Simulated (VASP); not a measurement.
## CaO in VASP 6.6.1, single-point calculation

INCAR

```
LCHARG = .FALSE.
NSW = 0
NBANDS = 15
EDIFF = 1E-7
LREAL = .FALSE.
NELM = 59
PREC = Accurate
SIGMA = 0.01
LASPH = .TRUE.
LWAVE = .FALSE.
TIME = 4
METAGGA = R2SCAN
ISIF = 2
ENCUT = 520
IBRION = -1
ISMEAR = 0
ALGO = Damped
```

KPOINTS

```
KPOINTS created by Atomic Simulation Environment
0
Gamma
10 10 10
0 0 0
```

POSCAR

```
Ca O
 1.0000000000000000
    -0.0000000000000000    2.3975501229068663    2.3975501229068663
     2.3975501229068663   -0.0000000000000000    2.3975501229068663
     2.3975501229068663    2.3975501229068663   -0.0000000000000000
 Ca  O
   1   1
Cartesian
  0.0000000000000000  0.0000000000000000  0.0000000000000000
  2.3975501229068663  2.3975501229068663  2.3975501229068663
```

The recommended PBE PAW datasets give the neutral cell 16 valence electrons.

Command

```
mpirun -np 1 vasp_std
```

Q: How does this run end, and what does it give?

A: It didn't converge.

OSZICAR

```
N       E                     dE             d eps       ncg     rms           ort
DAV:   1     0.165321293702E+03    0.16532E+03   -0.92692E+03   705   0.119E+03
DAV:   2    -0.187002600977E+01   -0.16719E+03   -0.15330E+03   705   0.334E+02
DAV:   3    -0.236478774882E+02   -0.21778E+02   -0.20829E+02   705   0.119E+02
DAV:   4    -0.251127478697E+02   -0.14649E+01   -0.14301E+01   705   0.342E+01
DAV:   5    -0.252652723740E+02   -0.15252E+00   -0.15091E+00   705   0.898E+00
SDA:   6    -0.165893676558E+02    0.86759E+01   -0.54833E+02   705   0.137E+02   0.000E+00
DMP:   7     0.225539278788E+03    0.24213E+03   -0.35005E+04   705   0.860E+03  -0.864E+02
DMP:   8     0.603465657041E+03    0.37793E+03   -0.33855E+04   705   0.831E+03  -0.922E+02
DMP:   9     0.594330057803E+03   -0.91356E+01   -0.42378E+04   705   0.103E+04  -0.161E+03
DMP:  10     0.717138389809E+03    0.12281E+03   -0.53107E+04   705   0.131E+04  -0.115E+03
...
DMP:  51     0.235338947776E+03   -0.47517E+02   -0.20997E+03   705   0.464E+02  -0.357E+02
DMP:  52     0.287537842309E+03    0.52199E+02   -0.56443E+03   705   0.125E+03  -0.910E+02
DMP:  53     0.234425973233E+03   -0.53112E+02   -0.24889E+03   705   0.563E+02  -0.344E+02
DMP:  54     0.296102106020E+03    0.61676E+02   -0.67372E+03   705   0.152E+03  -0.938E+02
DMP:  55     0.237295467655E+03   -0.58807E+02   -0.28451E+03   705   0.650E+02  -0.354E+02
DMP:  56     0.302042327741E+03    0.64747E+02   -0.70635E+03   705   0.160E+03  -0.965E+02
DMP:  57     0.237227800210E+03   -0.64815E+02   -0.26712E+03   705   0.607E+02  -0.354E+02
DMP:  58     0.298363805540E+03    0.61136E+02   -0.65929E+03   705   0.148E+03  -0.952E+02
DMP:  59     0.239257606133E+03   -0.59106E+02   -0.26402E+03   705   0.598E+02  -0.360E+02
   1 F= 0.23925761E+03 E0= 0.23925763E+03  d E =-.520351E-04
```

Standard output (part)

```
POSCAR found type information on POSCAR CaO
 POSCAR found :  2 types and       2 ions
 LDA part: xc-table for (None), standard interpolation
 POSCAR, INCAR and KPOINTS ok, starting setup
 WAVECAR not read
 entering main loop
 final diagonalization occupied
|     The electronic self-consistency was not achieved in the given           |
|     number of steps (NELM). The forces and other quantities evaluated       |
|     might not be reliable so examine the results carefully. If you find     |
|     spurious results, we suggest increasing NELM, if you were close to      |
|     convergence or switching to a different ALGO or adjusting the           |
|     density mixing parameters otherwise.                                    |
```

The fault: damping step far too long.

Timing: the VASP run behind this (2 atoms in its input) lasted 2.5 min of wall time on one MPI rank of Intel Xeon 6975P-C. The host was shared with other jobs, which can slow a run.
